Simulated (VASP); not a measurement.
A 71-atom supercell of GaN (wurtzite) holds Ga vacancy in charge state +0. It is computed twice, with the total moment held at 1 and at 3 μB, each time at fixed atomic positions from a PBE relaxation. At 1 μB, one nitrogen beside the vacancy has its moment opposed to those of the other three. The numbers are results of HSE06 screened hybrid, VASP's PBE PAW potentials (set 64) (plane waves; VASP 6.6.1), not measurements. Settings: PREC = Normal, LREAL = Auto, ISYM = 0, EDIFF = 1E-5, 400 eV cut-off, 1×1×1 Γ-centred mesh, Gaussian smearing of 0.050 eV, potentials Ga N.

The supercell is sampled at Γ alone, which is coarse: total energies, pressure and levels can be off, energies of defects by several tenths of an eV.

Q: Which spin state lies lower, and by how much?

A: The state with 3 μB lies lower, by 0.09 eV.

The cell is a supercell with a defect, built from GaN (wurtzite). The cell's shape and the atomic positions come from PBE; nothing was relaxed with HSE06.
